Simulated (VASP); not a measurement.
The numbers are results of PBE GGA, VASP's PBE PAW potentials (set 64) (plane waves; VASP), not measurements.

Input for VASP

POSCAR:
```
TiN
1
    0.0000000000     2.0647710000     2.1459850000
    2.1356560000     0.0000000000     2.1459850000
    2.1356560000     2.0647710000     0.0000000000
Ti N
1 1
Direct
  0.0000000000   0.0000000000   0.0000000000
  0.4833080000   0.5166920000   0.5166920000
```

**INCAR**
```
ALGO  =  Normal
EDIFF  =  1E-6
ENCUT  =  520
GGA  =  PE
ISIF  =  2
ISMEAR  =  1
LASPH  =  .TRUE.
LCHARG  =  .FALSE.
LMAXMIX  =  4
LREAL  =  .FALSE.
LWAVE  =  .FALSE.
NELM  =  100
PREC  =  Accurate
SIGMA  =  0.1
SYSTEM  =  TiN
```

**KPOINTS**
```
Automatic mesh
0
G
  13 13 13
0 0 0
```

POTCAR, in this order: Ti_sv N (PBE.64 set). Program: vasp_std.

Output of the run:

OUTCAR:
```
 ion  position               nearest neighbor table
   1  0.000  0.000  0.000-   2 2.06   2 2.07   2 2.07   2 2.15   2 2.15   2 2.21
   2  0.483  0.517  0.517-   1 2.06   1 2.07   1 2.07   1 2.15   1 2.15   1 2.21
  LATTYP: Found a face centered orthorhombic cell.
 ALAT       =     4.1295420000
 B/A-ratio  =     1.0343306836
 C/A-ratio  =     1.0393331754
 Subroutine PRICEL returns:
 Original cell was already a primitive cell.
 Subroutine GETGRP returns: Found  4 space group operations
The static configuration has the point symmetry C_2v.
The dynamic configuration has the point symmetry C_2v.
 Subroutine INISYM returns: Found  4 space group operations
 Subroutine IBZKPT returns following result:
 Found    343 irreducible k-points:

 Following reciprocal coordinates:
            Coordinates               Weight
  0.000000  0.000000  0.000000      1.000000
  0.076923  0.000000  0.000000      8.000000
  0.153846  0.000000  0.000000      8.000000
  0.230769 -0.000000  0.000000      8.000000
  0.307692  0.000000  0.000000      8.000000
  0.384615 -0.000000 -0.000000      8.000000
  0.461538  0.000000  0.000000      8.000000
  0.076923  0.076923  0.000000      2.000000
  0.153846  0.076923 -0.000000      8.000000
  0.230769  0.076923  0.000000      8.000000
  0.307692  0.076923 -0.000000      8.000000
  0.384615  0.076923  0.000000      8.000000
  0.461538  0.076923  0.000000      8.000000
 -0.461538  0.076923 -0.000000      8.000000
 -0.384615  0.076923 -0.000000      8.000000
 -0.307692  0.076923  0.000000      8.000000
 -0.230769  0.076923  0.000000      8.000000
 -0.153846  0.076923 -0.000000      8.000000
 -0.076923  0.076923 -0.000000      4.000000
  0.153846  0.153846  0.000000      2.000000
  0.230769  0.153846  0.000000      8.000000
  0.307692  0.153846  0.000000      8.000000
  0.384615  0.153846 -0.000000      8.000000
  0.461538  0.153846  0.000000      8.000000
 -0.461538  0.153846  0.000000      8.000000
 -0.384615  0.153846 -0.000000      8.000000
 -0.307692  0.153846  0.000000      8.000000
 -0.230769  0.153846  0.000000      8.000000
 -0.153846  0.153846 -0.000000      4.000000
  0.230769  0.230769  0.000000      2.000000
  0.307692  0.230769 -0.000000      8.000000
  0.384615  0.230769 -0.000000      8.000000
  0.461538  0.230769  0.000000      8.000000
 -0.461538  0.230769 -0.000000      8.000000
 -0.384615  0.230769  0.000000      8.000000
 -0.307692  0.230769 -0.000000      8.000000
 -0.230769  0.230769 -0.000000      4.000000
  0.307692  0.307692  0.000000      2.000000
  0.384615  0.307692  0.000000      8.000000
  0.461538  0.307692  0.000000      8.000000
   k-points           NKPTS =    343   k-points in BZ     NKDIM =    343   number of bands    NBANDS=     12
   number of dos      NEDOS =    301   number of ions     NIONS =      2
   total plane-waves  NPLWV =  13824
   dimension x,y,z NGX =    24 NGY =   24 NGZ =   24
   dimension x,y,z NGXF=    48 NGYF=   48 NGZF=   48
   ions per type =               1   1
   PREC   = accura    normal or accurate (medium, high low for compatibility)
   ISTART =      0    job   : 0-new  1-cont  2-samecut
   ICHARG =      2    charge: 1-file 2-atom 10-const
   ISPIN  =      1    spin polarized calculation?
   LNONCOLLINEAR =      F non collinear calculations
   LSORBIT =      F    spin-orbit coupling
   INIWAV =      1    electr: 0-lowe 1-rand  2-diag
   ENCUT  =  520.0 eV  38.22 Ry    6.18 a.u.   5.54  5.63  5.52*2*pi/ulx,y,z
   NELM   =    100;   NELMIN=  2; NELMDL= -5     # of ELM steps
   EDIFF  = 0.1E-05   stopping-criterion for ELM
   LREAL  =      F    real-space projection
...
```

File OSZICAR:
```
       N       E                     dE             d eps       ncg     rms          rms(c)
DAV:   1     0.142380990400E+03    0.14238E+03   -0.89024E+03  8244   0.169E+03
DAV:   2    -0.120007318273E+02   -0.15438E+03   -0.14791E+03  8716   0.419E+02
DAV:   3    -0.241451013126E+02   -0.12144E+02   -0.11805E+02 10016   0.116E+02
DAV:   4    -0.247200278761E+02   -0.57493E+00   -0.56775E+00 11460   0.242E+01
DAV:   5    -0.247369073940E+02   -0.16880E-01   -0.16875E-01 10496   0.358E+00    0.187E+01
DAV:   6    -0.198769939150E+02    0.48599E+01   -0.31230E+01 10132   0.717E+01    0.667E+00
DAV:   7    -0.196136236255E+02    0.26337E+00   -0.33163E+00  9572   0.235E+01    0.500E+00
DAV:   8    -0.196515079269E+02   -0.37884E-01   -0.86652E-01  8860   0.136E+01    0.302E+00
DAV:   9    -0.195901812694E+02    0.61327E-01   -0.16389E-01  8976   0.637E+00    0.108E+00
DAV:  10    -0.195861436332E+02    0.40376E-02   -0.58247E-02  9076   0.365E+00    0.418E-01
DAV:  11    -0.195851599284E+02    0.98370E-03   -0.53392E-03  9656   0.101E+00    0.120E-01
DAV:  12    -0.195850845310E+02    0.75397E-04   -0.79040E-04 10672   0.456E-01    0.352E-02
DAV:  13    -0.195850777548E+02    0.67762E-05   -0.12354E-04 10336   0.161E-01    0.120E-02
DAV:  14    -0.195850771054E+02    0.64942E-06   -0.57197E-06  9748   0.334E-02
   1 F= -.19585077E+02 E0= -.19585049E+02  d E =-.857767E-04
```

File OUTCAR:
```
------------------------ aborting loop because EDIFF is reached ----------------------------------------
  FORCE on cell =-STRESS in cart. coord.  units (eV):
  Direction    XX          YY          ZZ          XY          YZ          ZX
  --------------------------------------------------------------------------------------
  Total        0.1262571      2.0192837     -0.2759331      0.0000000      0.0000000      0.0000000
  in kB       10.6882463    170.9417100    -23.3590165      0.0000000      0.0000000      0.0000000
  external PRESSURE =      52.7569799 kB  Pullay stress =       0.0000000 kB
  volume of cell :       18.93
      direct lattice vectors                 reciprocal lattice vectors
     0.000000000  2.064771000  2.145985000    -0.234120102  0.242157605  0.232993241
     2.135656000  0.000000000  2.145985000     0.234120102 -0.242157605  0.232993241
     2.135656000  2.064771000  0.000000000     0.234120102  0.242157605 -0.232993241
 POSITION                                       TOTAL-FORCE (eV/Angst)
 -----------------------------------------------------------------------------------
      0.00000      0.00000      0.00000         0.679324      0.000000      0.000000
      2.20695      2.06477      2.14599        -0.679324      0.000000      0.000000
 -----------------------------------------------------------------------------------
    total drift:                               -0.000134     -0.000000     -0.000000
  FREE ENERGIE OF THE ION-ELECTRON SYSTEM (eV)
  ---------------------------------------------------
  free  energy   TOTEN  =       -19.5850771054 eV

  energy  without entropy=      -19.5849913287  energy(sigma->0) =      -19.58504851
```
(Selected blocks of OUTCAR.)

The compound is TiN in the rock salt structure. The cell was not relaxed at this level, atoms are displaced from their ideal sites. The electron count is odd and the run is not spin-polarised, which forces a metal.
